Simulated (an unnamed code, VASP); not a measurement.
# MgPbS3: VASP beside the unnamed code, part 2 of 2

One calculation is typed for both programs; each brings its own data sets. How far apart do they land? The cell is generated by rule, not measured, and may not be a known phase. The cell is taken from a series of runs on this material, whose earlier steps may have relaxed, scaled, displaced or heated it; both programs get it as it stands.

VASP 6.6.1 and the unnamed code.

So far: The starting structure; the unnamed code: relaxation of cell and atoms, PBEsol.

### Step 3. VASP: relaxation of cell and atoms, PBEsol

Level of this step: PBEsol; plane waves and PAW (Mg, Pb_d, S); invented cell (VASP).

The same cell, functional, mesh and smearing now go to VASP, with its own data sets.

Lines of VASP's logs that name or quote its potential files are left out.

INCAR

```
SYSTEM = MgPbS3
PREC = Accurate
ENCUT = 600
EDIFF = 1E-07
NELM = 120
ISMEAR = 1
SIGMA = 0.2
LREAL = .FALSE.
ALGO = Normal
GGA = PS
NBANDS = 44
LORBIT = 11
LWAVE = .FALSE.
LCHARG = .FALSE.
ISIF = 3
IBRION = 2
NSW = 80
EDIFFG = -0.005
LASPH = .TRUE.
GGA_COMPAT = .FALSE.
NELMIN = 4
KPAR = 2
```

POSCAR

```
MgPbS3
1.0
    3.8792690000      0.0000000000      0.0000000000
    0.0000000000     14.6840190000      0.0000000000
    0.0000000000      0.0000000000      4.1060440000
Mg Pb S
2 2 6
Direct
    0.0000000000      0.5000000341      0.5508377407
    0.0000000000      0.0000000341      0.0631754068
    0.5000000000      0.6891173664      0.0741567796
    0.5000000000      0.3108827018      0.0741567796
    0.5000000000      0.0000000341      0.5109976902
    0.5000000000      0.5000000341      0.0953411605
    0.0000000000      0.6673337525      0.5851198867
    0.0000000000      0.3326663157      0.5851198867
    0.5000000000      0.8900982422      0.8522331957
    0.5000000000      0.1099018260      0.8522331957
```

KPOINTS

```
Automatic mesh
0
Gamma
10 4 10
0 0 0
```

PAW data sets: Mg, Pb_d and S (PBE family, release 64).

On the command line:

```console
$ mpirun -np 2 vasp_std
```

Numbers of over 12 decimals in the logs are rounded to 6 here.

The program printed:

```text
[banner, memory and clock lines left out]
running    2 mpi-ranks, on    1 nodes
 distrk:  each k-point on    1 cores,    2 groups
 distr:  one band on    1 cores,    1 groups

 POSCAR found type information on POSCAR MgPbS
 POSCAR found :  3 types and      10 ions
|                                                                             |
|               ----> ADVICE to this user running VASP <----                  |
|                                                                             |
|     You enforced a specific xc type in the INCAR file but a different       |
|     [... a line on the potential file left out ...]
|     I HOPE YOU KNOW WHAT YOU ARE DOING!                                     |
|                                                                             |

 LDA part: xc-table for (Slater+PW92), standard interpolation
 POSCAR, INCAR and KPOINTS ok, starting setup
 FFT: planning ... GRIDC
 FFT: planning ... GRID_SOFT
 FFT: planning ... GRID
 WAVECAR not read
 entering main loop
       N       E                     dE             d eps       ncg     rms          rms(c)
DAV:   1     0.669943105104E+03    0.66994E+03   -0.31708E+04  9512   0.163E+03
DAV:   2     0.619082668402E+02   -0.60803E+03   -0.58098E+03  9924   0.384E+02
DAV:   3    -0.399200739155E+02   -0.10183E+03   -0.98552E+02 12988   0.167E+02
DAV:   4    -0.457567656304E+02   -0.58367E+01   -0.57876E+01 11848   0.410E+01
DAV:   5    -0.460304459937E+02   -0.27368E+00   -0.27336E+00 13848   0.969E+00    0.163E+01
DAV:   6    -0.440493507536E+02    0.19811E+01   -0.36785E+00 14316   0.109E+01    0.102E+01
DAV:   7    -0.439815514904E+02    0.67799E-01   -0.25671E+00 13280   0.587E+00    0.301E+00
DAV:   8    -0.439243684597E+02    0.57183E-01   -0.58888E-01 12344   0.381E+00    0.891E-01
DAV:   9    -0.439198721584E+02    0.44963E-02   -0.98934E-02 12268   0.155E+00    0.354E-01
DAV:  10    -0.439205619044E+02   -0.68975E-03   -0.94424E-03 11536   0.404E-01    0.245E-01
DAV:  11    -0.439208714438E+02   -0.30954E-03   -0.19014E-03 13096   0.197E-01    0.570E-02
DAV:  12    -0.439208973762E+02   -0.25932E-04   -0.43812E-04 11696   0.943E-02    0.471E-02
DAV:  13    -0.439209184432E+02   -0.21067E-04   -0.34340E-05 12084   0.277E-02    0.296E-02
DAV:  14    -0.439209277114E+02   -0.92681E-05   -0.24157E-05 11516   0.233E-02    0.579E-03
DAV:  15    -0.439209302064E+02   -0.24950E-05   -0.10577E-05 12936   0.121E-02    0.703E-03
DAV:  16    -0.439209302907E+02   -0.84348E-07   -0.62012E-07 11308   0.352E-03
   1 F= -.43920930E+02 E0= -.43922568E+02  d E =-.439209E+02
[... from here on, the cycles between the ionic steps are left out ...]
   2 F= -.43921273E+02 E0= -.43922862E+02  d E =-.342569E-03
   3 F= -.43921306E+02 E0= -.43922906E+02  d E =-.376017E-03
   4 F= -.43921402E+02 E0= -.43922994E+02  d E =-.954976E-04
   5 F= -.43921434E+02 E0= -.43923018E+02  d E =-.127532E-03
   6 F= -.43921470E+02 E0= -.43923055E+02  d E =-.361166E-04
   7 F= -.43921485E+02 E0= -.43923070E+02  d E =-.508088E-04
   8 F= -.43921494E+02 E0= -.43923080E+02  d E =-.604245E-04
 curvature:  -2.11 expect dE=-0.486E-04 dE for cont linesearch -0.218E-06
 trial: gam= 0.70738 g(F)=  0.104E-04 g(S)=  0.126E-04 ort =-0.217E-05 (trialstep = 0.161E+01)
 search vector abs. value=  0.427E-04
 bond charge predicted
       N       E                     dE             d eps       ncg     rms          rms(c)
DAV:   1    -0.439214571228E+02    0.37156E-04   -0.17540E-02 10448   0.543E-01    0.464E-02
DAV:   2    -0.439215269281E+02   -0.69805E-04   -0.98701E-04 12264   0.161E-01    0.183E-02
DAV:   3    -0.439215238323E+02    0.30957E-05   -0.44159E-05 14452   0.437E-02    0.127E-02
DAV:   4    -0.439215215990E+02    0.22334E-05   -0.75588E-06 14036   0.208E-02    0.526E-03
DAV:   5    -0.439215212674E+02    0.33155E-06   -0.73399E-07 11576   0.498E-03    0.247E-03
DAV:   6    -0.439215210818E+02    0.18556E-06   -0.11201E-07  5848   0.318E-03    0.129E-03
DAV:   7    -0.439215209120E+02    0.16989E-06   -0.54256E-08  5656   0.209E-03    0.481E-04
DAV:   8    -0.439215208686E+02    0.43352E-07   -0.19221E-08  5524   0.116E-03
   9 F= -.43921521E+02 E0= -.43923108E+02  d E =-.266046E-04
 trial-energy change:   -0.000027  1 .order   -0.000026   -0.000035   -0.000017
 step:   2.6029(harm=  3.1085)  dis= 0.00162  next Energy=   -43.921526 (dE=-0.319E-04)
 reached required accuracy - stopping structural energy minimisation
```

Hardware: 2 MPI ranks of Intel Xeon Platinum 8488C (Sapphire Rapids), shared host.

OUTCAR, selected parts (step 3):

```text
ion  position               nearest neighbor table
   1  0.000  0.500  0.551-   8 2.46   7 2.46   6 2.69   6 2.69   6 2.96   6 2.96
   2  0.000  0.000  0.063-   9 2.67  10 2.67   9 2.67  10 2.67   5 2.67   5 2.67   5 2.98   5 2.98

  LATTYP: Found a simple orthorhombic cell.
 ALAT       =     3.8792690000
 B/A-ratio  =     1.0584581786
 C/A-ratio  =     3.7852541291

 Subroutine GETGRP returns: Found  4 space group operations
 (whereof  4 operations were pure point group operations)

The static configuration has the point symmetry C_2v.

 Found    108 irreducible k-points:

   k-points           NKPTS =    108   k-points in BZ     NKDIM =    108   number of bands    NBANDS=     44

   dimension x,y,z NGX =    32 NGY =  120 NGZ =   36
   dimension x,y,z NGXF=    64 NGYF=  240 NGZF=   72

   ENCUT  =  600.0 eV  44.10 Ry    6.64 a.u.   7.75 29.33  8.20*2*pi/ulx,y,z

   NELECT =      68.0000    total number of electrons

 k-points in reciprocal lattice and weights: Automatic mesh
   0.00000000  0.00000000  0.00000000       0.003
   0.10000000  0.00000000  0.00000000       0.005
   0.20000000  0.00000000  0.00000000       0.005
   0.30000000  0.00000000  0.00000000       0.005
   0.40000000  0.00000000  0.00000000       0.005
   0.50000000  0.00000000  0.00000000       0.003
   0.00000000  0.25000000  0.00000000       0.005
   0.10000000  0.25000000  0.00000000       0.010
   0.20000000  0.25000000  0.00000000       0.010
[...]
0.40000000  0.50000000  0.50000000       0.005
   0.50000000  0.50000000  0.50000000       0.003

 average (electrostatic) potential at core
       1 -36.3851       2 -37.8996       3 -92.2476       4 -92.2476       5 -89.2964
       6 -86.2830       7 -86.2030       8 -86.2030       9 -87.7569      10 -87.7569

 E-fermi :   4.4697

 k-point     1 :       0.0000    0.0000    0.0000
  band No.  band energies     occupation
    ...
     30       2.4788      2.00000
     31       3.0556      2.00000
     32       3.4511      2.00000
     33       3.8115      2.00003
     34       3.9013      2.00044
     35       4.6653     -0.04542
     36       4.9914     -0.00141
     37       5.2602     -0.00000
     38       6.8929     -0.00000
     39       8.2965     -0.00000
    ...

 k-point     2 :       0.1000    0.0000    0.0000
  band No.  band energies     occupation
    ...
     30       2.5202      2.00000
     31       3.0827      2.00000
     32       3.4802      2.00000
     33       3.6407      2.00000
     34       3.8555      2.00012
     35       4.7252     -0.07012
     36       5.0545     -0.00028
     37       5.6835     -0.00000
     38       7.0324     -0.00000
     39       8.5225      0.00000
    ...

 k-point     3 :       0.2000    0.0000    0.0000
  band No.  band energies     occupation
    ...
     30       2.6526      2.00000
     31       3.1432      2.00000
     32       3.2403      2.00000
     33       3.7024      2.00000
     34       3.7285      2.00000
     35       4.8658     -0.01701
     36       5.1473     -0.00002
     37       6.6698     -0.00000
     38       7.3798     -0.00000
     39       7.9325     -0.00000
    ...

  Total        0.0370779      0.0140280     -0.0111607      0.0000000      0.0000000      0.0000000
  in kB        0.2538105      0.0960260     -0.0763988      0.0000000      0.0000000      0.0000000
  external PRESSURE =       0.0911459 kB  Pullay stress =       0.0000000 kB

  energy-cutoff  :      600.00
  volume of cell :      234.05
      direct lattice vectors                 reciprocal lattice vectors
     3.875743469  0.000000000  0.000000000     0.258015013  0.000000000  0.000000000
     0.000000000 14.691682306  0.000000000     0.000000000  0.068065724  0.000000000
     0.000000000  0.000000000  4.110454936     0.000000000  0.000000000  0.243282074

 POSITION                                       TOTAL-FORCE (eV/Angst)
 -----------------------------------------------------------------------------------
      0.00000      7.34584      2.26249        -0.000000      0.000000     -0.003623
      0.00000      0.00000      0.25903        -0.000000      0.000000      0.000442
      1.93787     10.12040      0.30509         0.000000     -0.000972     -0.000987
      1.93787      4.57129      0.30509        -0.000000      0.000972     -0.000987
      1.93787      0.00000      2.10562        -0.000000      0.000000     -0.000924
      1.93787      7.34584      0.39345        -0.000000      0.000000      0.003726
      0.00000      9.80203      2.40608        -0.000000     -0.004226      0.001500
      0.00000      4.88965      2.40608        -0.000000      0.004226      0.001500
      1.93787     13.08190      3.49963        -0.000000     -0.001232     -0.000324
      1.93787      1.60978      3.49963        -0.000000      0.001232     -0.000324
 -----------------------------------------------------------------------------------
    total drift:                                0.000000     -0.002468     -0.000303

  FREE ENERGIE OF THE ION-ELECTRON SYSTEM (eV)
  ---------------------------------------------------
  free  energy   TOTEN  =       -43.9215208686 eV

  energy  without entropy=      -43.9262835725  energy(sigma->0) =      -43.92310844

 reached required accuracy - stopping structural energy minimisation

 total charge
# of ion       s       p       d       tot
------------------------------------------
    1        0.144   0.124   0.035   0.302
    2        0.142   0.116   0.034   0.291
    3        1.432   0.581   9.854  11.868
    4        1.432   0.581   9.854  11.868
    5        1.362   2.241   0.000   3.603
    6        1.328   2.373   0.000   3.701
    7        1.339   2.374   0.000   3.712
    8        1.339   2.374   0.000   3.712
    9        1.359   2.294   0.000   3.654
   10        1.359   2.294   0.000   3.654
--------------------------------------------------
tot         11.236  15.350  19.777  46.364

[... 3 further parts left out ...]
```

### Step 4. Differences

Known differences besides the potentials themselves: the data sets hold 84 valence electrons in the unnamed code (on its PAW soft_1 files) and 68 in VASP; the cutoff is 420 eV in the unnamed code and 600 eV in VASP; the unnamed code makes its cores anew for this functional, VASP keeps those of its PBE data sets; the unnamed code adds a Pulay correction to the stress that steers its cell, VASP none. Total energies have different zeros and are not compared.

Compared:

```csv
quantity,unnamed code,VASP,difference
volume (Å³),234.16,234.05,+0.04 %
"edge a after relaxation, in the typed setting (Å)",3.880,3.876,+0.10 %
"edge b after relaxation, in the typed setting (Å)",14.690,14.692,-0.01 %
"edge c after relaxation, in the typed setting (Å)",4.109,4.111,-0.05 %
```

### Step 5. Summary of results

```yaml
difference_in_edge_a_after_relaxation_in_the_typed_setting_relaxation_of_cell_and_atoms_pbesol: 0.10 %
```

In words: The difference in edge a after relaxation, in the typed setting is 0.10 % (relaxation of cell and atoms, PBEsol), within the 1.2 % picked in this series as the mark of a large difference, as far as the stopping tolerances let one tell. The data sets hold unlike numbers of valence electrons (84 in the unnamed code and 68 in VASP), so part of the differences may come from the potentials. 1 further pair of this series is not shown here. How closely two codes agree says nothing of how well the functional describes the real material.

[Lines on the potential files, build, host, timing and source positions are cut from VASP's logs without a mark.]

[Logs are printed without paths, hosts, clocks, repeated set-up lines and the standing remarks that a program may print on its own settings, such as how far it seeks lower states.]

[Hosts, paths, dates, database ids (printed as entryN), source tags and the programs' standing remarks are cut or masked in the printed files.]

[VASP runs that did not converge can be left out without a line of their own.]
